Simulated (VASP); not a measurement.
# Gap of InP, level by level, part 4 of 8

Wanted: bands and gap of InP from one functional after another. LASPH is on for some levels and off for others; the table marks which. The start is a cell from a database of measured crystal structures.

VASP 6.6.1, plane waves and PAW; the level of theory is named at each step.

Still holding for the runs below: Spin-orbit coupling is off here; it can split and shift levels that hold much weight on In by tenths of an eV or more.

So far, least gap on mesh and path (eV): step 2 (bands, level LDA, k 4×4×4) 0.469; step 3 (bands, level PBE, k 4×4×4) 0.676; step 4 (bands, level r2SCAN, k 4×4×4) 1.14; step 5 (bands, level TB-mBJ, k 4×4×4) 1.68; step 6 (bands, level BLYP, k 4×4×4) 0.588.

## 7. Bands with TPSS, k 4×4×4

This step: TPSS; plane waves and PAW (In_d, P) (VASP 6.6.1).

TPSS is an older meta-GGA.

Input file INCAR:

```
SYSTEM = InP
PREC = Accurate
ENCUT = 400
EDIFF = 1E-06
NELM = 100
ISMEAR = 0
SIGMA = 0.02
LREAL = .FALSE.
ALGO = Normal
METAGGA = TPSS
LASPH = .TRUE.
NBANDS = 21
LORBIT = 11
LWAVE = .FALSE.
LCHARG = .FALSE.
KPAR = 4
```

Input file POSCAR:

```
InP
1.0
    0.0000000000      2.9343500000      2.9343500000
    2.9343500000      0.0000000000      2.9343500000
    2.9343500000      2.9343500000      0.0000000000
In P
1 1
Direct
    0.0000000000      0.0000000000      0.0000000000
    0.2500000000      0.2500000000      0.2500000000
```

Input file KPOINTS:

```
Automatic mesh
0
Gamma
4 4 4
0 0 0
```

Input file KPOINTS_OPT:

```
Line mode
16
Line-mode
Reciprocal
  0.00000000   0.00000000   0.00000000 GAMMA
  0.50000000   0.00000000   0.50000000 X

  0.50000000   0.00000000   0.50000000 X
  0.50000000   0.25000000   0.75000000 W

  0.50000000   0.25000000   0.75000000 W
  0.37500000   0.37500000   0.75000000 K

  0.37500000   0.37500000   0.75000000 K
  0.00000000   0.00000000   0.00000000 GAMMA

  0.00000000   0.00000000   0.00000000 GAMMA
  0.50000000   0.50000000   0.50000000 L

  0.50000000   0.50000000   0.50000000 L
  0.62500000   0.25000000   0.62500000 U

  0.62500000   0.25000000   0.62500000 U
  0.50000000   0.25000000   0.75000000 W

  0.50000000   0.25000000   0.75000000 W
  0.50000000   0.50000000   0.50000000 L

  0.50000000   0.50000000   0.50000000 L
  0.37500000   0.37500000   0.75000000 K

  0.62500000   0.25000000   0.62500000 U
  0.50000000   0.00000000   0.50000000 X
```

The projector-augmented-wave data sets are In_d and P (PBE family, release 64).

Run with:

```sh
$ mpirun -np 4 vasp_std
```

Numbers of over 12 decimals in the logs are rounded to 6 here.

What it wrote:

```text
[... set-up lines as in an earlier step ...]
 entering main loop
       N       E                     dE             d eps       ncg     rms          rms(c)
DAV:   1     0.101715260666E+03    0.10172E+03   -0.64939E+03   341   0.770E+02
DAV:   2    -0.150204890306E+02   -0.11674E+03   -0.10921E+03   351   0.235E+02
DAV:   3    -0.237060932765E+02   -0.86856E+01   -0.86076E+01   407   0.670E+01
DAV:   4    -0.239057336944E+02   -0.19964E+00   -0.19947E+00   409   0.964E+00
[...]
DAV:  13    -0.211342637837E+02    0.27275E-05   -0.14220E-05   457   0.243E-02    0.230E-02
DAV:  14    -0.211342668182E+02   -0.30344E-05   -0.94179E-06   366   0.177E-02    0.663E-03
DAV:  15    -0.211342669348E+02   -0.11662E-06   -0.70640E-07   364   0.426E-03
   1 F= -.21134267E+02 E0= -.21134267E+02  d E =-.292417E-28
 Start KPOINTS_OPT (optional k-point list driver)
k-point batch [1-8\160]
       N       E                     dE             ncg
DAV:   1     0.442015033532E+03   -0.11077E+03      352
DAV:   2    -0.538871102799E+03   -0.98089E+03      366
DAV:   3    -0.616520271185E+03   -0.77649E+02      376
DAV:   4    -0.618594844440E+03   -0.20746E+01      406
DAV:   5    -0.618693166650E+03   -0.98322E-01      505
DAV:   6    -0.618694886203E+03   -0.17196E-02      430
DAV:   7    -0.618694918036E+03   -0.31833E-04      500
DAV:   8    -0.618694918404E+03   -0.36802E-06      332
[...]
k-point batch [153-160\160]
       N       E                     dE             ncg
DAV:   1     0.309761843798E+03   -0.40962E+04      341
DAV:   2    -0.633639636601E+03   -0.94340E+03      372
DAV:   3    -0.711160166904E+03   -0.77521E+02      433
DAV:   4    -0.713161772141E+03   -0.20016E+01      394
DAV:   5    -0.713258555768E+03   -0.96784E-01      510
DAV:   6    -0.713260220268E+03   -0.16645E-02      410
DAV:   7    -0.713260258167E+03   -0.37899E-04      505
DAV:   8    -0.713260258720E+03   -0.55267E-06      337
```

Run time: 32 s. Hardware: 4 MPI ranks of Intel Xeon 6975P-C (Granite Rapids), shared host; peak memory 0.58 GiB; 2.1 min of CPU time.

Parts of OUTCAR (step 7):

```text
  Total        0.9818174      0.9818174      0.9818174     -0.0000000      0.0000000     -0.0000000
  in kB       31.1297448     31.1297448     31.1297448     -0.0000000      0.0000000     -0.0000000
  external PRESSURE =      31.1297448 kB  Pullay stress =       0.0000000 kB

 POSITION                                       TOTAL-FORCE (eV/Angst)
 -----------------------------------------------------------------------------------
      0.00000      0.00000      0.00000         0.000000      0.000000      0.000000
      1.46717      1.46717      1.46717        -0.000000     -0.000000     -0.000000
 -----------------------------------------------------------------------------------
    total drift:                                0.000002      0.000002      0.000002

  FREE ENERGIE OF THE ION-ELECTRON SYSTEM (eV)
  ---------------------------------------------------
  free  energy   TOTEN  =       -21.1342669348 eV

  energy  without entropy=      -21.1342669348  energy(sigma->0) =      -21.13426693

[... 2 parts as in an earlier step ...]

[... 1 further part left out ...]
[key lines of the parts left out:]
E-fermi :   5.3115
```

At this level the cell is under a pressure of 3.1 GPa, so at these settings it is away from equilibrium.

The electronic bands at the labelled points (eV, zero at the valence-band top; v1 is the highest filled band, c1 the lowest empty one):

| point | v3 | v2 | v1 | c1 | c2 | c3 | c4 |
| --- | --- | --- | --- | --- | --- | --- | --- |
| Γ | 0.00 | 0.00 | 0.00 | 0.81 | 4.21 | 4.21 | 4.21 |
| 0.53 of the way | -3.57 | -1.53 | -1.53 | 2.45 | 3.19 | 6.78 | 6.78 |
| X | -5.76 | -2.35 | -2.35 | 1.78 | 2.34 | 9.37 | 9.81 |
| 0.47 of the way | -5.70 | -2.65 | -2.64 | 2.61 | 3.09 | 7.99 | 8.03 |
| W | -5.61 | -2.99 | -2.95 | 4.32 | 4.49 | 5.71 | 6.33 |
| 0.47 of the way | -5.61 | -3.23 | -2.44 | 3.28 | 4.51 | 6.44 | 7.00 |
| K | -5.62 | -3.35 | -1.96 | 2.41 | 4.47 | 7.66 | 7.68 |
| 0.47 of the way | -4.03 | -2.21 | -0.66 | 3.01 | 4.95 | 5.24 | 5.25 |
| Γ | 0.00 | 0.00 | 0.00 | 0.81 | 4.21 | 4.21 | 4.21 |
| 0.47 of the way | -3.21 | -0.51 | -0.51 | 1.91 | 4.87 | 4.87 | 5.24 |
| L | -5.77 | -0.98 | -0.98 | 1.59 | 4.91 | 4.91 | 7.15 |
| 0.53 of the way | -5.59 | -2.64 | -1.44 | 2.78 | 4.64 | 6.02 | 7.02 |
| U | -5.62 | -3.35 | -1.96 | 2.41 | 4.47 | 7.66 | 7.68 |
| 0.47 of the way | -5.61 | -3.26 | -2.35 | 3.10 | 4.50 | 6.61 | 7.13 |
| W | -5.61 | -2.99 | -2.95 | 4.32 | 4.49 | 5.71 | 6.33 |
| 0.47 of the way | -5.56 | -2.82 | -1.73 | 3.38 | 4.24 | 6.01 | 7.45 |
| L | -5.77 | -0.98 | -0.98 | 1.59 | 4.91 | 4.91 | 7.15 |
| 0.53 of the way | -5.59 | -2.64 | -1.44 | 2.78 | 4.64 | 6.02 | 7.02 |
| K | -5.62 | -3.35 | -1.96 | 2.41 | 4.47 | 7.66 | 7.68 |
| jump to U | -5.62 | -3.35 | -1.96 | 2.41 | 4.47 | 7.66 | 7.68 |
| 0.47 of the way | -5.72 | -2.83 | -2.23 | 2.10 | 3.03 | 8.49 | 8.80 |
| X | -5.76 | -2.35 | -2.35 | 1.78 | 2.34 | 9.37 | 9.81 |

Of the projections kept (In, P), the largest for each band there, as a share of the weight inside these atoms' spheres; weight between the spheres isn't counted:

```
point       v3      v2      v1       c1       c2       c3       c4
    Γ   P 0.76  P 0.76  P 0.76   P 0.52  In 0.96  In 0.96  In 0.96
    X  In 0.74  P 0.61  P 0.61  In 0.75  In 0.72   P 0.81  In 0.59
    W  In 0.75  P 0.60  P 0.54   P 0.64   P 0.54  In 0.76  In 0.91
    K  In 0.73  P 0.56  P 0.62  In 0.72   P 0.54  In 0.63   P 0.51
    Γ   P 0.76  P 0.76  P 0.76   P 0.52  In 0.96  In 0.96  In 0.96
    L  In 0.64  P 0.67  P 0.67  In 0.65  In 0.87  In 0.87   P 0.72
```

The electronic bands as a text plot (rows in eV, shown from -5.8 to 6.8 only):

```
    6.6 |    +       +++  +            +     +  +++         +
    6.0 |   +        ++    ++               +    +  ++     +
    5.5 |                   ++++      +           ++  +   +
    5.0 |  +             ++++++ +    +++++++ ++        +++  +
    4.5 |++          ++++     +++++++      ++  +++++++++ +++ +
    3.9 |++         +++         +                + ++         +
    3.4 |  + +      +  +                             +
    2.9 |   + ++   +      +++++             ++  +     +    ++  +
    2.4 |  + ++ ++++    ++     +           +  ++          +  ++ +
    1.8 | +    ++++             +   +++++++            +++     ++
    1.3 |+                       + +
    0.8 |                         +
    0.3 |                         *
   -0.3 |**                   **** ***
   -0.8 |  *                **     *  *****             *
   -1.3 | * **             *  ***          **        *** ***
   -1.8 |  *  **        ***         *      * ***    * *   * ***
   -2.4 |   *   ****   *     * *            *   *  * *         **
   -2.9 |           ***    ** *      *       *   ** *      *   *
   -3.4 |    *         ****                   ***  *        ***
   -3.9 |     *              *        *
   -4.5 |                              *
   -5.0 |      *           **
   -5.5 |       ***********             *************************
         Γ       X    W  K        Γ      L     U  W     L   K|U X
```

The gap is 0.81 eV, direct at Γ. Against LDA that is +0.34 eV; this run took 4.1 times the core time.

## 8. Starting orbitals for the hybrid with PBE, k 4×4×4

This step: PBE; plane waves and PAW (In_d, P) (VASP 6.6.1).

A hybrid converges badly from random orbitals, so a cheap semilocal run writes a WAVECAR on the same mesh first.

Input file INCAR:

```
SYSTEM = InP
PREC = Accurate
ENCUT = 400
EDIFF = 1E-05
NELM = 100
ISMEAR = 0
SIGMA = 0.02
LREAL = .FALSE.
ALGO = Normal
GGA = PE
NBANDS = 15
LORBIT = 11
LWAVE = .TRUE.
LCHARG = .FALSE.
KPAR = 4
```

POSCAR is that of step 7.

KPOINTS is that of step 7.

Run with:

```sh
$ mpirun -np 4 vasp_std
```

What it wrote:

```text
[... set-up lines as in an earlier step ...]
 entering main loop
       N       E                     dE             d eps       ncg     rms          rms(c)
DAV:   1     0.108221507771E+03    0.10822E+03   -0.74554E+03   240   0.113E+03
DAV:   2    -0.121304497430E+01   -0.10943E+03   -0.10465E+03   268   0.283E+02
DAV:   3    -0.853414990798E+01   -0.73211E+01   -0.72868E+01   310   0.777E+01
DAV:   4    -0.872081856355E+01   -0.18667E+00   -0.18657E+00   312   0.132E+01
DAV:   5    -0.872957494516E+01   -0.87564E-02   -0.87557E-02   351   0.251E+00    0.567E+00
DAV:   6    -0.830519504441E+01    0.42438E+00   -0.67895E-01   397   0.140E+01    0.347E+00
DAV:   7    -0.827336483438E+01    0.31830E-01   -0.19294E-01   328   0.358E+00    0.127E+00
DAV:   8    -0.827439901129E+01   -0.10342E-02   -0.18190E-02   325   0.176E+00    0.374E-01
DAV:   9    -0.827533621630E+01   -0.93721E-03   -0.21158E-03   268   0.563E-01    0.194E-01
DAV:  10    -0.827541984771E+01   -0.83631E-04   -0.23068E-04   409   0.152E-01    0.138E-01
DAV:  11    -0.827546936818E+01   -0.49520E-04   -0.24505E-05   247   0.411E-02    0.560E-02
DAV:  12    -0.827549290015E+01   -0.23532E-04   -0.50586E-05   282   0.103E-01    0.212E-02
DAV:  13    -0.827549326529E+01   -0.36514E-06   -0.20201E-06   176   0.125E-02
   1 F= -.82754933E+01 E0= -.82754933E+01  d E =-.108845E-24
 writing wavefunctions
```

Wall time 1.8 s (4 MPI ranks); peak memory 0.54 GiB; 5 s of CPU time.

From OUTCAR (step 8):

```text
   k-points           NKPTS =      8   k-points in BZ     NKDIM =      8   number of bands    NBANDS=     15

   NELECT =      18.0000    total number of electrons

 E-fermi :   5.3327

 k-point     1 :       0.0000    0.0000    0.0000
  band No.  band energies     occupation
    ...
      5      -8.8875      2.00000
      6      -6.3050      2.00000
      7       5.1913      2.00000
      8       5.1913      2.00000
      9       5.1913      2.00000
     10       5.8677      0.00000
     11       9.2513      0.00000
     12       9.2513      0.00000
     13       9.2513      0.00000
     14      13.7377      0.00000
    ...

  Total        1.0007065      1.0007065      1.0007065     -0.0000000     -0.0000000      0.0000000
  in kB       31.7286468     31.7286468     31.7286468     -0.0000000     -0.0000000      0.0000000
  external PRESSURE =      31.7286468 kB  Pullay stress =       0.0000000 kB

 POSITION                                       TOTAL-FORCE (eV/Angst)
 -----------------------------------------------------------------------------------
      0.00000      0.00000      0.00000        -0.000000     -0.000000      0.000000
      1.46717      1.46717      1.46717         0.000000      0.000000     -0.000000
 -----------------------------------------------------------------------------------
    total drift:                                0.000000      0.000000     -0.000000

  FREE ENERGIE OF THE ION-ELECTRON SYSTEM (eV)
  ---------------------------------------------------
  free  energy   TOTEN  =        -8.2754932653 eV

  energy  without entropy=       -8.2754932653  energy(sigma->0) =       -8.27549327

[... 8 parts as in an earlier step ...]

[... 8 further parts left out ...]
```

The gap is read on the k-mesh alone, so it is an upper bound where the band edges lie off the mesh, and a coarse mesh can show a gap where there is none.

A gap read on the k-mesh alone can miss the band edges.

This step gave:

| Property | Result |
| --- | --- |
| SCF cycles | 13 |
| bands | 15 |
| free energy (TOTEN) | -8.275 eV |
| Fermi energy | 5.333 eV |
| pressure | 3.173 GPa |
| gap on the k-mesh | 0.6764 eV |
| least direct gap on the k-mesh | 0.6764 eV |

## 9. Bands with HSE06, k 4×4×4

This step: HSE06; plane waves and PAW (In_d, P) (VASP 6.6.1).

HSE06 mixes in a quarter of exact exchange at short range, at far higher cost; in semiconductors this cures much of the gap error, while metals seldom gain.

Input file INCAR:

```
SYSTEM = InP
PREC = Accurate
ENCUT = 400
EDIFF = 1E-06
NELM = 100
ISMEAR = 0
SIGMA = 0.02
LREAL = .FALSE.
ALGO = Normal
LHFCALC = .TRUE.
AEXX = 0.25
GGA = PE
HFSCREEN = 0.2
LASPH = .TRUE.
NBANDS = 15
PRECFOCK = Fast
LORBIT = 11
LWAVE = .FALSE.
LCHARG = .FALSE.
KPAR = 4
```

POSCAR is that of step 8.

KPOINTS is that of step 8.

Edit KPOINTS_OPT of step 7 so:

```diff
@@ -1,3 +1,3 @@
 Line mode
-16
+6
 Line-mode
```

The run starts from files that an earlier step left in the folder.

Run with:

```sh
$ mpirun -np 4 vasp_std
```

What it wrote:

```text
[banner, memory and clock lines left out]
running    4 mpi-ranks, on    1 nodes
[...]
LDA part: xc-table for (Slater+PW92), standard interpolation
 found WAVECAR, reading the header
 POSCAR, INCAR and KPOINTS ok, starting setup
[...]
reading WAVECAR
 the WAVECAR file was read successfully
 initial charge from wavefunction
 entering main loop
       N       E                     dE             d eps       ncg     rms          rms(c)
DAV:   1    -0.992131530211E+01   -0.99213E+01   -0.36546E-01   320   0.829E+00    0.360E+00
DAV:   2    -0.992731306469E+01   -0.59978E-02   -0.36095E-02   307   0.166E+00    0.374E+00
DAV:   3    -0.992694600686E+01    0.36706E-03   -0.14839E-03   341   0.575E-01    0.250E+00
DAV:   4    -0.992679071443E+01    0.15529E-03   -0.19659E-04   364   0.187E-01    0.158E+00
DAV:   5    -0.992674660762E+01    0.44107E-04   -0.37348E-05   319   0.713E-02    0.962E-01
DAV:   6    -0.992673372166E+01    0.12886E-04   -0.10234E-05   318   0.352E-02    0.584E-01
DAV:   7    -0.992672921732E+01    0.45043E-05   -0.20784E-06   224   0.176E-02    0.354E-01
DAV:   8    -0.992672856897E+01    0.64835E-06   -0.75953E-07   142   0.967E-03
   1 F= -.99267286E+01 E0= -.99267286E+01  d E =-.230356E-31
 Start KPOINTS_OPT (optional k-point list driver)
k-point batch [1-8\60]
       N       E                     dE             ncg
DAV:   1     0.221488082032E+03   -0.25633E+04      240
DAV:   2    -0.806449764261E+03   -0.10279E+04      247
DAV:   3    -0.880422304315E+03   -0.73973E+02      317
DAV:   4    -0.882883024218E+03   -0.24607E+01      332
DAV:   5    -0.882974842562E+03   -0.91818E-01      386
DAV:   6    -0.882976898715E+03   -0.20562E-02      354
DAV:   7    -0.882976944007E+03   -0.45292E-04      386
DAV:   8    -0.882976944593E+03   -0.58537E-06      289
[...]
k-point batch [57-60\60]
       N       E                     dE             ncg
DAV:   1     0.224263948353E+04   -0.23423E+04      127
DAV:   2     0.176502961659E+04   -0.47761E+03      134
DAV:   3     0.173609028874E+04   -0.28939E+02      148
DAV:   4     0.173527023688E+04   -0.82005E+00      184
DAV:   5     0.173524088677E+04   -0.29350E-01      192
DAV:   6     0.173523995703E+04   -0.92975E-03      192
DAV:   7     0.173523993884E+04   -0.18186E-04      192
DAV:   8     0.173523993866E+04   -0.18632E-06      144
```

Elapsed: 71 s, on 4 MPI ranks; peak memory 0.98 GiB; 4.7 min of CPU time.

Parts of OUTCAR (step 9):

```text
 POSITION                                       TOTAL-FORCE (eV/Angst)
 -----------------------------------------------------------------------------------
      0.00000      0.00000      0.00000         0.000000      0.000000      0.000000
      1.46717      1.46717      1.46717        -0.000000     -0.000000     -0.000000
 -----------------------------------------------------------------------------------
    total drift:                                0.000169      0.000158      0.000109

  FREE ENERGIE OF THE ION-ELECTRON SYSTEM (eV)
  ---------------------------------------------------
  free  energy   TOTEN  =        -9.9267285690 eV

  energy  without entropy=       -9.9267285690  energy(sigma->0) =       -9.92672857

[... 1 part as in an earlier step ...]

[... 2 further parts left out ...]
[key lines of the parts left out:]
E-fermi :   4.8930
```

The k-mesh is coarse for exact exchange; levels may shift by about 0.1 eV on a finer one.

Electronic bands along the path, in eV, zero at the valence-band top; v1 is the highest filled band, c1 the lowest empty one:

```
          point     v3     v2     v1    c1    c2     c3     c4
              Γ   0.00   0.00   0.00  1.53  4.94   4.94   4.94
0.60 of the way  -4.30  -1.86  -1.86  2.91  3.83   8.18   8.18
              X  -6.23  -2.53  -2.53  2.40  3.02  10.44  10.91
0.60 of the way  -6.11  -2.98  -2.94  3.74  4.27   8.18   8.40
              W  -6.05  -3.20  -3.13  5.06  5.41   6.52   7.06
0.40 of the way  -6.05  -3.42  -2.70  4.19  5.36   7.13   7.67
              K  -6.06  -3.57  -2.11  3.08  5.30   8.57   8.62
0.40 of the way  -4.76  -2.70  -0.90  3.88  5.98   6.05   6.32
              Γ   0.00   0.00   0.00  1.53  4.94   4.94   4.94
0.40 of the way  -2.83  -0.43  -0.43  2.65  5.54   5.54   5.68
              L  -6.22  -1.05  -1.05  2.29  5.67   5.67   8.06
0.60 of the way  -6.00  -3.03  -1.64  3.49  5.61   7.12   7.78
              U  -6.06  -3.57  -2.11  3.08  5.30   8.57   8.62
0.40 of the way  -6.05  -3.51  -2.42  3.63  5.33   7.66   8.11
              W  -6.05  -3.20  -3.13  5.06  5.41   6.52   7.06
0.40 of the way  -5.97  -3.20  -2.04  4.36  5.00   6.85   8.50
              L  -6.22  -1.05  -1.05  2.29  5.67   5.67   8.06
0.60 of the way  -6.00  -3.03  -1.64  3.49  5.61   7.12   7.78
              K  -6.06  -3.57  -2.11  3.08  5.30   8.57   8.62
      jump to U  -6.06  -3.57  -2.11  3.08  5.30   8.57   8.62
0.40 of the way  -6.16  -3.12  -2.37  2.78  3.95   9.35   9.64
              X  -6.23  -2.53  -2.53  2.40  3.02  10.44  10.91
```

Of the projections kept (In, P), the largest for each band there, as a share of the weight inside these atoms' spheres; weight between the spheres isn't counted:

```
point       v3      v2      v1       c1       c2       c3       c4
    Γ   P 0.74  P 0.74  P 0.74  In 0.51  In 0.95  In 0.95  In 0.95
    X  In 0.75  P 0.59  P 0.59  In 0.75  In 0.77   P 0.79  In 0.59
    W  In 0.76  P 0.59  P 0.54   P 0.63  In 0.52  In 0.75  In 0.91
    K  In 0.75  P 0.55  P 0.61  In 0.75  In 0.51   P 0.51  In 0.63
    Γ   P 0.74  P 0.74  P 0.74  In 0.51  In 0.95  In 0.95  In 0.95
    L  In 0.66  P 0.66  P 0.66  In 0.67  In 0.87  In 0.87   P 0.71
```

The electronic bands as a text plot (rows in eV, shown from -6.2 to 4.9 only):

```
    4.7 |+           ++         +++              + +          +
    4.2 | ++        +  +                            +
    3.8 |   +++    ++     ++++                  +    ++
    3.3 |      ++ +     ++    ++            ++++          ++++ ++
    2.8 | ++ ++  + +                 +     +           + +    ++
    2.4 |      ++++             +  ++ +++++             +       +
    1.9 |
    1.4 |+                       ++
    1.0 |
    0.5 |
    0.1 |*                      *****
   -0.4 | **                  ***    *
   -0.9 |                   **        *****             *
   -1.3 | ***             **  ***  **      **        *** **
   -1.8 |    **                              **     *      **
   -2.3 |      **       **                  *  **    **   *  ***
   -2.7 |   *    **** **    **       *           * *           **
   -3.2 |           ****      **             *   ****      *  *
   -3.7 |               ****                  ***           **
   -4.1 |    **
   -4.6 |                   **        **
   -5.1 |
   -5.5 |      **         **            *
   -6.0 |        *********               ************************
         Γ       X    W  K        Γ      L     U  W     L   K|U X
```

The gap is 1.53 eV, direct at Γ. Against LDA that is +1.06 eV; this run took 9.1 times the core time, on fewer points of the path.

(Part 4 of 8 ends here.)

[Lines on the potential files, build, host, timing and source positions are cut from VASP's logs without a mark.]

[Logs are printed without paths, hosts, clocks, repeated set-up lines and the standing remarks that a program may print on its own settings, such as how far it seeks lower states.]

[Hosts, paths, dates, database ids (printed as entryN), source tags and the programs' standing remarks are cut or masked in the printed files.]

[A measured line is paired with the nearest computed mode of its activity, which favours agreement.]

[In band tables of VASP the shares of atoms and orbitals are scaled to a sum of 1 inside the atoms' spheres.]
